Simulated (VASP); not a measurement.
Level of theory: RPBE GGA, VASP's PBE PAW potentials (set 64) (plane waves; VASP 6.6.1).

VASP input:

KPOINTS:
```
k-points along high-symmetry lines
10
Line-mode
Reciprocal
  0.000000   0.000000   0.000000 ! GAMMA
  0.000000   0.500000   0.000000 ! M

  0.000000   0.500000   0.000000 ! M
 -0.333333   0.666667   0.000000 ! K

 -0.333333   0.666667   0.000000 ! K
  0.000000   0.000000   0.000000 ! GAMMA

  0.000000   0.000000   0.000000 ! GAMMA
  0.000000   0.000000   0.500000 ! A

  0.000000   0.000000   0.500000 ! A
  0.000000   0.500000   0.500000 ! L

  0.000000   0.500000   0.500000 ! L
 -0.333333   0.666667   0.500000 ! H

 -0.333333   0.666667   0.500000 ! H
  0.000000   0.000000   0.500000 ! A

  0.000000   0.500000   0.500000 ! L
  0.000000   0.500000   0.000000 ! M

 -0.333333   0.666667   0.500000 ! H
 -0.333333   0.666667   0.000000 ! K
```

File POSCAR:
```
Tb
3.7063510
  0.5000000921  -0.8660254300   0.0000000000
  0.5000000921   0.8660254300   0.0000000000
  0.0000000000   0.0000000000   1.5414169844
Tb
2
Cart
  0.5000000921   0.2886757207   0.3853542461
  0.5000000921  -0.2886757207   1.1560627383
```

INCAR:
```
# general
SYSTEM  = Tb
PREC    = Accurate
ENCUT   = 520
LREAL   = F
LASPH   = T
ICHARG  = 11

# electronic loop
EDIFF   = 1E-7
NELM    = 100
ALGO    = Normal
LMAXMIX = 6

# smearing
ISMEAR  = 0
SIGMA   = 0.05

# functional
GGA     = RP

# output
LWAVE   = F
LCHARG  = F
LORBIT  = 11
```

POTCAR, in this order: Tb_3 (PBE.64 set). Program: vasp_std. Read from the step before: CHGCAR.

The resulting files:

File OSZICAR:
```
       N       E                     dE             d eps       ncg     rms          rms(c)
DAV:   1     0.421476661596E+02    0.42148E+02   -0.88989E+03  2340   0.122E+03
DAV:   2    -0.628182230735E+01   -0.48429E+02   -0.47354E+02  2465   0.254E+02
DAV:   3    -0.865842087075E+01   -0.23766E+01   -0.21999E+01  3170   0.317E+01
DAV:   4    -0.871632662211E+01   -0.57906E-01   -0.57203E-01  2746   0.492E+00
DAV:   5    -0.871808998755E+01   -0.17634E-02   -0.17617E-02  3372   0.674E-01
DAV:   6    -0.871812062063E+01   -0.30633E-04   -0.30629E-04  2971   0.678E-02
DAV:   7    -0.871812143451E+01   -0.81388E-06   -0.81400E-06  3374   0.103E-02
DAV:   8    -0.871812146888E+01   -0.34371E-07   -0.34068E-07  2398   0.158E-03
   1 F= -.87181215E+01 E0= -.87154197E+01  d E =-.540357E-02
```

File OUTCAR:
```
 val. band max:        3.0993130219   @ k =   0.0000   0.3889   0.0000

 cond. band min:       3.1271700072   @ k =   0.0000   0.5000   0.5000



 k-point     1 :       0.0000    0.0000    0.0000
  band No.  band energies     occupation
      1     -20.0250      2.00000
      2     -19.5222      2.00000
      3     -19.5222      2.00000
      4     -19.4163      2.00000
      5     -19.4163      2.00000
      6     -19.3619      2.00000
      7      -1.7723      2.00000
      8       1.0605      2.00000
      9       4.3213      0.00000
     10       4.7479      0.00000
     11       4.7479      0.00000
     12       5.2324      0.00000
     13       5.4363      0.00000

 k-point     2 :       0.0000    0.0556    0.0000
  band No.  band energies     occupation
      1     -20.0191      2.00000
      2     -19.5335      2.00000
      3     -19.5263      2.00000
      4     -19.4284      2.00000
      5     -19.4176      2.00000
      6     -19.3649      2.00000
      7      -1.7037      2.00000
      8       1.1259      2.00000
      9       4.2303      0.00000
     10       4.5576      0.00000
     11       4.8127      0.00000
     12       5.3477      0.00000
     13       5.3877      0.00000

 k-point     3 :       0.0000    0.1111    0.0000
  band No.  band energies     occupation
      1     -20.0018      2.00000
      2     -19.5662      2.00000
      3     -19.5378      2.00000
      4     -19.4630      2.00000
      5     -19.4216      2.00000
      6     -19.3741      2.00000
      7      -1.5023      2.00000
      8       1.3133      2.00000
      9       3.9809      0.00000
     10       4.2028      0.00000
     11       5.0056      0.00000
     12       5.1424      0.00000
     13       5.5010      0.00000

 k-point     4 :       0.0000    0.1667    0.0000
  band No.  band energies     occupation
      1     -19.9740      2.00000
      2     -19.6163      2.00000
      3     -19.5549      2.00000
      4     -19.5149      2.00000
...
```

The 4f electrons are frozen in the core of the lanthanide potential, so 4f levels and their magnetism are missing, and the run is not spin-polarised. Tb is a metal: the "val. band max" and "cond. band min" lines only sort partly filled levels around the Fermi level and do not show a gap. The density is held fixed in this step, so its total energy and stress have no physical meaning.

The crystal is elemental Tb in the hcp structure. It was relaxed first, which changed the volume by +6 %.
